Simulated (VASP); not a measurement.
# PbC2 (I4/mmm) in VASP: notebook, part 2 of 2

VASP 6.6.1. Earlier steps stand in the parts before.

### 3 Relaxation of cell and atoms, LDA

This run uses another cell than the first one, of 17.54 Å³/atom, 0.995 times its volume.

Input file INCAR:

```
PREC = Accurate
ENCUT = 600
EDIFF = 1E-7
ISMEAR = 0
SIGMA = 0.02
LREAL = False
LASPH = True
NELM = 60
ALGO = Fast
ISIF = 3
LWAVE = False
LCHARG = False
IBRION = 2
NSW = 100
EDIFFG = -0.005
```

Input file KPOINTS:

```
Automatic mesh
0
Gamma
  10 10 10
```

Input file POSCAR:

```
PbC2
1.0
   -1.9955419087      1.9955419087      3.3041199795
    1.9955419087     -1.9955419087      3.3041199795
    1.9955419087      1.9955419087     -3.3041199795
Pb C
1 2
Direct
    0.0000000000      0.0000000000      0.0000000000
    0.5953192420      0.5953192420      0.0000000000
    0.4046807580      0.4046807580      0.0000000000
```

Potentials or basis: VASP PAW LDA potentials, release 64 (Pb_d, C).

On the command line:

```
> cat potpaw_LDA.64/Pb_d/POTCAR potpaw_LDA.64/C/POTCAR > POTCAR
> mpirun -np 1 vasp_std > vasp.out
```

OUTCAR:

```text
PREC = Accurate
   ENCUT = 600
   EDIFF = 1E-7
   ISMEAR = 0
   LREAL = False
   LASPH = True
   NELM = 60
   ISIF = 3
   IBRION = 2
   NSW = 100
   EDIFFG = -0.005

 ion  position               nearest neighbor table
   1  0.000  0.000  0.000-   2 2.67   3 2.67   2 2.89   3 2.89   2 2.89   2 2.89   2 2.89   3 2.89
                             3 2.89   3 2.89
   2  0.595  0.595  0.000-   3 1.26   1 2.67   1 2.89   1 2.89   1 2.89   1 2.89
   3  0.405  0.405  0.000-   2 1.26   1 2.67   1 2.89   1 2.89   1 2.89   1 2.89

  LATTYP: Found a body centered tetragonal cell.
 ALAT       =     3.9910838174
 C/A-ratio  =     1.6557507337

  Lattice vectors:

 A1 = (  -1.9955419087,   1.9955419087,   3.3041199795)
 A2 = (   1.9955419087,  -1.9955419087,   3.3041199795)
 A3 = (   1.9955419087,   1.9955419087,  -3.3041199795)

Analysis of symmetry for initial positions (statically):
=====================================================================
 Subroutine PRICEL returns:
 Original cell was already a primitive cell.

 Routine SETGRP: Setting up the symmetry group for a
 body centered tetragonal supercell.

 Subroutine GETGRP returns: Found 16 space group operations
 (whereof 16 operations were pure point group operations)
 out of a pool of 16 trial point group operations.

The static configuration has the point symmetry D_4h.

Analysis of symmetry for dynamics (positions and initial velocities):
[... 349 lines left out ...]
--------------------------------------- Ionic step       10  -------------------------------------------

 number of electron      22.0000002 magnetization

 Free energy of the ion-electron system (eV)
  ---------------------------------------------------
  ext. energy  EPLUGINS =         0.00000000
  ---------------------------------------------------
  free energy    TOTEN  =       -20.32339701 eV

  energy without entropy =      -20.32339701  energy(sigma->0) =      -20.32339701

 E-fermi :   4.5798     XC(G=0): -10.2082

 val. band max:        4.4849038441   @ k =  -0.1000   0.1000   0.1000
 cond. band min:       6.0618419847   @ k =   0.5000  -0.0000   0.0000
 fundamental gap:      1.5769381406
 Fermi energy:         4.5798469529

 k-point     1 :       0.0000    0.0000    0.0000
  band No.  band energies     occupation
      1     -11.9410      2.00000
      2     -11.8732      2.00000
      3     -11.8405      2.00000
      4     -11.8183      2.00000
      5     -11.8183      2.00000
      6      -9.9817      2.00000
      7      -3.3255      2.00000
      8       0.6204      2.00000
      9       1.5688      2.00000
     10       1.5688      2.00000
     11       4.3390      2.00000
     12       7.9359      0.00000
     13       7.9359      0.00000
     14       8.1050      0.00000
[... 401 lines left out ...]
      2     -11.8598      2.00000
      3     -11.8317      2.00000
      4     -11.7984      2.00000
      5     -11.7878      2.00000
      6      -9.0530      2.00000
      7      -3.5992      2.00000
      8      -0.3151      2.00000
      9       0.0755      2.00000
     10       1.3224      2.00000
     11       2.9787      2.00000
     12       6.9338      0.00000
     13       8.1446      0.00000
     14       8.2846      0.00000
     15      10.0070      0.00000

 [... further k-points ...]
[... 5 lines left out ...]
  --------------------------------------------------------------------------------------
  -------------------------------------------------------------------------------------
  Total        0.0001418      0.0001418      0.0017873      0.0000000      0.0000000      0.0000000
  in kB        0.0042882      0.0042882      0.0540694      0.0000000      0.0000000      0.0000000
  external PRESSURE =       0.0208819 kB  Pullay stress =       0.0000000 kB
[... 18 lines left out ...]
  FREE ENERGIE OF THE ION-ELECTRON SYSTEM (eV)
  ---------------------------------------------------
  free  energy   TOTEN  =       -20.3233970079 eV

  energy  without entropy=      -20.3233970079  energy(sigma->0) =      -20.32339701

 reached required accuracy - stopping structural energy minimisation
```

CONTCAR:

```text
PbC2
   1.00000000000000
    -2.0004604908260610    2.0004604908260610    3.3086000748181212
     2.0004604908260610   -2.0004604908260610    3.3086000748181212
     2.0004604908260610    2.0004604908260610   -3.3086000748181212
  Pb              C
     1     2
Direct
     0.0000000000000000    0.0000000000000000    0.0000000000000000
     0.5952566854020838    0.5952566854020838    0.0000000000000000
     0.4047433145979163    0.4047433145979163    0.0000000000000000

  0.00000000E+00  0.00000000E+00  0.00000000E+00
  0.00000000E+00  0.00000000E+00  0.00000000E+00
  0.00000000E+00  0.00000000E+00  0.00000000E+00
```

Wall time 7 min (1 thread of Intel Xeon Platinum 8488C (Sapphire Rapids), shared host); peak memory 0.25 GiB.

What came out:

| Property | Result |
| --- | --- |
| Free energy | -20.3234 eV |
| Relaxed volume | 17.65 Å³/atom |
| Relaxed cell | a = 4.353 Å, b = 4.353 Å, c = 4.353 Å, α = 125.29°, β = 125.29°, γ = 81.07° |
| Space group after relaxing (to 0.05 Å) | I4/mmm (No. 139) |
| Energy gained by relaxing | 0.1 meV/atom |
| Ionic steps | 10 |
| Pressure after relaxing | 0.0 GPa |
| Band gap on the k mesh | 1.58 eV, indirect (least direct gap 2.23 eV) |

The path:
| step | energy change (eV) | largest force (eV/Å) | pressure (GPa) | volume (Å³) |
| --- | --- | --- | --- | --- |
| 1 | 0.0000 | 0.0449 | 0.46 | 52.63 |
| 2 | 0.0014 | 0.5101 | -0.67 | 53.02 |
| 3 | -0.0002 | 0.0892 | 0.19 | 52.72 |
| 4 | -0.0004 | 0.0197 | -0.02 | 52.98 |
| 5 | -0.0004 | 0.0079 | 0.00 | 52.96 |
| 6 | -0.0004 | 0.0060 | 0.01 | 52.95 |
| 7 | -0.0004 | 0.0036 | -0.01 | 52.96 |
| 8 | -0.0004 | 0.0096 | -0.01 | 52.96 |
| 9 | -0.0004 | 0.0082 | 0.01 | 52.96 |
| 10 | -0.0004 | 0.0009 | 0.00 | 52.96 |

Final structure:
```
Pb C
1.0
    -2.00046    2.00046    3.30860
     2.00046   -2.00046    3.30860
     2.00046    2.00046   -3.30860
Pb C
1 2
Direct
  0.00000 0.00000 0.00000
  0.59526 0.59526 0.00000
  0.40474 0.40474 0.00000
```

Levels at points of the mesh, in eV from the valence-band top:
```
           k point  band 7  band 8  band 9  band 10  band 11  band 12  band 13  band 14  band 15
(0.00, 0.00, 0.00)   -7.81   -3.86   -2.92    -2.92    -0.15     3.45     3.45     3.62     5.65
(0.50, 0.00, 0.00)   -8.81   -3.66   -3.57    -2.54    -0.83     1.58     2.71     2.92     5.48
(0.50, 0.50, 0.00)   -7.31   -5.37   -5.03    -4.08    -0.64     1.62     4.88     4.88     4.91
(0.50, 0.50, 0.50)   -6.95   -6.82   -3.78    -3.78    -0.89     5.34     5.55     5.58     5.58
```

Caveat: the standard files for N, O and F lose accuracy on very short bonds; spin-orbit coupling is left out, which as a rule narrows the gap of such compounds by several tenths of an eV.

### 4 Single point, LDA

This run uses another cell than the first one, of 17.54 Å³/atom, 0.995 times its volume.

Input file INCAR:

```
SYSTEM = PbC2
ALGO = Normal ; EDIFF = 1E-6
ENCUT = 520 ; GGA = CA
ISIF = 2 ; ISMEAR = 0
LASPH = .True. ; LCHARG = .False.
LREAL = .False. ; LWAVE = .False.
NBANDS = 18 ; NELM = 80
PREC = Accurate ; SIGMA = 0.1
```

Input file KPOINTS:

```
k-points
0
Gamma
  8 8 8
  0 0 0
```

POSCAR is that of step 3.

On the command line:

```
> cat potpaw_LDA.64/Pb_d/POTCAR potpaw_LDA.64/C/POTCAR > POTCAR
> mpirun -np 1 vasp_std > vasp.out
```

Wall time 36 s (1 thread of Intel Xeon Platinum 8488C (Sapphire Rapids), shared host); peak memory 0.18 GiB.

The run converged. Its results:

```yaml
Free_energy: -20.3201 eV
Pressure: 0.5 GPa
Largest_force: 0.053 eV/Å
Band_gap_on_the_k_mesh: 1.53 eV, indirect (least direct gap 2.08 eV)
```

Forces in eV/Å, atoms in the order of the input:
```
Pb   0.000  0.000  0.000
C    0.000  0.000  0.053
C    0.000  0.000 -0.053
```

Stress tensor (GPa, compression positive):
```
0.46 0.00 0.00
0.00 0.46 0.00
0.00 0.00 0.67
```

Levels at points of the mesh, in eV from the valence-band top:
| k point | band 7 | band 8 | band 9 | band 10 | band 11 | band 12 | band 13 | band 14 | band 15 | band 16 |
| --- | --- | --- | --- | --- | --- | --- | --- | --- | --- | --- |
| (0.00, 0.00, 0.00) | -7.87 | -3.93 | -3.00 | -3.00 | -0.19 | 3.38 | 3.38 | 3.57 | 5.63 | 5.63 |
| (0.50, 0.00, 0.00) | -8.90 | -3.73 | -3.65 | -2.62 | -0.87 | 1.53 | 2.66 | 2.85 | 5.43 | 8.22 |
| (0.50, 0.50, 0.00) | -7.37 | -5.47 | -5.10 | -4.17 | -0.70 | 1.54 | 4.86 | 4.86 | 4.88 | 5.29 |
| (0.50, 0.50, 0.50) | -7.00 | -6.91 | -3.86 | -3.86 | -0.95 | 5.28 | 5.52 | 5.52 | 5.53 | 5.89 |

Caveat: the standard files for N, O and F lose accuracy on very short bonds; spin-orbit coupling is left out, which as a rule narrows the gap of such compounds by several tenths of an eV. A k mesh can miss the band edges.

### 5 Relaxation of cell and atoms, LDA

This run uses another cell than the first one, of 12.72 Å³/atom, 0.721 times its volume.

Input file INCAR:

```
SYSTEM = PbC2
PREC = Accurate ; ENCUT = 600
EDIFF = 1E-6 ; ISMEAR = 0
SIGMA = 0.1 ; LREAL = .FALSE.
LASPH = .TRUE. ; NELM = 80
ALGO = Fast ; ISIF = 3
LWAVE = .FALSE. ; LCHARG = .FALSE.
GGA = CA ; IBRION = 2
NSW = 100 ; EDIFFG = -0.05
```

Input file KPOINTS:

```
regular mesh
0
G
  8 8 8
  0 0 0
```

Input file POSCAR:

```
PbC2
1.0
   -1.7927645555      1.7927645555      2.9678104199
    1.7927645555     -1.7927645555      2.9678104199
    1.7927645555      1.7927645555     -2.9678104199
Pb C
1 2
Direct
    0.0000000000      0.0000000000      0.0000000000
    0.5978927200      0.5978927200      0.0000000000
    0.4021072800      0.4021072800      0.0000000000
```

On the command line:

```
> cat potpaw_LDA.64/Pb_d/POTCAR potpaw_LDA.64/C/POTCAR > POTCAR
> mpirun -np 1 vasp_std > vasp.out
```

It took 6.9 min on 1 thread of Intel Xeon Platinum 8488C (Sapphire Rapids), shared host; peak memory 0.2 GiB.

It converged, with:

* Free energy: -20.3127 eV
* Relaxed volume: 17.63 Å³/atom
* Relaxed cell: a = 4.351 Å, b = 4.351 Å, c = 4.351 Å, α = 125.30°, β = 125.30°, γ = 81.04°
* Space group after relaxing (to 0.05 Å): I4/mmm (No. 139)
* Energy gained by relaxing: 615.3 meV/atom
* Ionic steps: 18
* Pressure after relaxing: 0.1 GPa
* Largest force after relaxing: 0.046 eV/Å
* Band gap on the k mesh: 1.53 eV, indirect (least direct gap 2.10 eV)

Forces on the atoms (eV/Å):
```
Pb   0.000  0.000  0.000
C    0.000  0.000 -0.046
C    0.000  0.000  0.046
```

Stress tensor (GPa, compression positive):
```
0.15 0.00 0.00
0.00 0.15 0.00
0.00 0.00 0.01
```

Step by step:
```
step  energy change (eV)  largest force (eV/Å)  pressure (GPa)  volume (Å³)
   1              0.0000                8.4125           54.76        38.15
   2              5.8573                0.3683          -18.55        66.82
   3              4.5923                2.0144          -17.70        58.63
   4              3.3140                4.2988          -15.35        52.48
   5              1.1676                7.9394           -4.66        44.98
   6              0.1484                8.2048            9.05        41.48
   7             -0.1736                6.9197           20.02        39.80
   8             -0.2356                5.5605           26.71        38.97
   9             -1.6235                3.0452           -8.55        57.62
  10             -1.6995                3.4947           -5.11        53.35
  11              3.8832               53.6681           52.66        51.72
  12             -1.7348                3.1116           -4.48        53.24
  13             -1.7954                1.8996           -2.88        53.15
  14             -1.8313                0.5600            0.22        52.99
  15             -1.8319                0.2375           -0.18        53.01
  16             -1.8319                0.3534           -0.06        53.00
  17             -1.8440                0.1043            0.01        52.93
  18             -1.8458                0.0465            0.11        52.88
```

Final structure:
```
Pb C
1.0
    -1.99906    1.99906    3.30798
     1.99906   -1.99906    3.30798
     1.99906    1.99906   -3.30798
Pb C
1 2
Direct
  0.00000 0.00000 0.00000
  0.59533 0.59533 0.00000
  0.40467 0.40467 0.00000
```

Levels at points of the mesh, in eV from the valence-band top:
| k point | band 7 | band 8 | band 9 | band 10 | band 11 | band 12 | band 13 | band 14 | band 15 |
| --- | --- | --- | --- | --- | --- | --- | --- | --- | --- |
| (0.00, 0.00, 0.00) | -7.85 | -3.91 | -2.96 | -2.96 | -0.19 | 3.40 | 3.40 | 3.57 | 5.61 |
| (0.50, 0.00, 0.00) | -8.87 | -3.71 | -3.62 | -2.59 | -0.86 | 1.53 | 2.67 | 2.87 | 5.43 |
| (0.50, 0.50, 0.00) | -7.35 | -5.42 | -5.08 | -4.13 | -0.69 | 1.56 | 4.85 | 4.87 | 5.30 |
| (0.50, 0.50, 0.50) | -7.00 | -6.87 | -3.83 | -3.83 | -0.93 | 5.29 | 5.51 | 5.53 | 5.53 |

Caveat: the standard files for N, O and F lose accuracy on very short bonds; the volume moved by over 15 % at a fixed basis, so the end points are rough; spin-orbit coupling is left out, which as a rule narrows the gap of such compounds by several tenths of an eV; the relaxation stopped at a loose force limit of 0.05 eV/Å, so its end isn't a converged minimum. A k mesh can miss the band edges.

### 6 Summary

| task | cell | k mesh | cutoff (eV) | smearing | gap on the mesh (eV) | pressure (GPa) | relaxed volume (Å³/atom) | largest force (eV/Å) |
| --- | --- | --- | --- | --- | --- | --- | --- | --- |
| single point | I4/mmm, 17.63 Å³/atom | 10 × 10 × 10 | 520 | gaussian 0.02 eV | 1.58 | 0.2 | - | 0.09 |
| relaxation of cell and atoms | relaxed | 10 × 10 × 10 | 600 | gaussian 0.02 eV | 1.58 | 0.0 | 17.65 | - |
| single point | I4/mmm, 17.54 Å³/atom | 8 × 8 × 8 | 520 | gaussian 0.1 eV | 1.53 | 0.5 | - | 0.05 |
| relaxation of cell and atoms | relaxed | 8 × 8 × 8 | 600 | gaussian 0.1 eV | 1.53 | 0.1 | 17.63 | 0.05 |

Alike in all rows: level LDA; potentials or basis VASP PAW LDA potentials, release 64 (Pb_d, C); no spin polarisation.

Caveats: the standard files for N, O and F lose accuracy on very short bonds; spin-orbit coupling is left out, which as a rule narrows the gap of such compounds by several tenths of an eV; the volume moved by over 15 % at a fixed basis, so the end points are rough (some runs); the relaxation stopped at a loose force limit of 0.05 eV/Å, so its end isn't a converged minimum (some runs).

Absolute energies hang on the potentials; compare differences alone.
